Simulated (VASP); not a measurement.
Given:

```xyz
6
Lattice="2.8749 0.0000 0.0000 -0.9583 2.7105 0.0000 0.0000 0.0000 29.1732" Properties=species:S:1:pos:R:3 pbc="T T T"
Ta     1.9166     0.6776     8.7183
Ta     0.0000     2.0328    11.0656
Ta     1.9166     0.6776    13.4129
Ta     0.0000     2.0328    15.7603
Ta     1.9166     0.6776    18.1076
Ta     0.0000     2.0328    20.4549
```

Level of theory: PBE GGA, VASP's PBE PAW potentials (set 64) (plane waves; VASP). Numerical set-up: PREC = Normal, EDIFF = 1E-5, 400 eV cut-off, 10×10×1 Γ-centred mesh, first-order Methfessel-Paxton smearing of 0.10 eV, potentials Ta_pv.

Problem. The ions are relaxed. Predict the relaxed structure.

Solution. 
```xyz
6
Lattice="2.8749 0.0000 0.0000 -0.9583 2.7105 0.0000 0.0000 0.0000 29.1732" Properties=species:S:1:pos:R:3 pbc="T T T"
Ta     1.9166     0.6776     8.8197
Ta     0.0000     2.0328    11.0540
Ta     1.9166     0.6776    13.4135
Ta     0.0000     2.0328    15.7598
Ta     1.9166     0.6776    18.1192
Ta     0.0000     2.0328    20.3535
```

Problem. How much energy does the relaxation gain?

Solution. The energy (σ→0) changes by -10.8 meV/atom, in 8 ionic steps.

```csv
step,E(σ→0) (eV),max force (eV/Å),pressure (GPa),volume (Å³)
1,-68.5174,0.529,-2.53,227.33
2,-68.5584,0.335,-2.17,227.33
3,-68.5776,0.079,-1.65,227.33
4,-68.5776,0.067,-1.68,227.33
5,-68.5785,0.054,-1.64,227.33
6,-68.5807,0.040,-1.46,227.33
7,-68.5819,0.077,-1.12,227.33
8,-68.5821,0.020,-1.03,227.33
```

The cell is a thin slab with vacuum, built from Ta (bcc): (110) face.
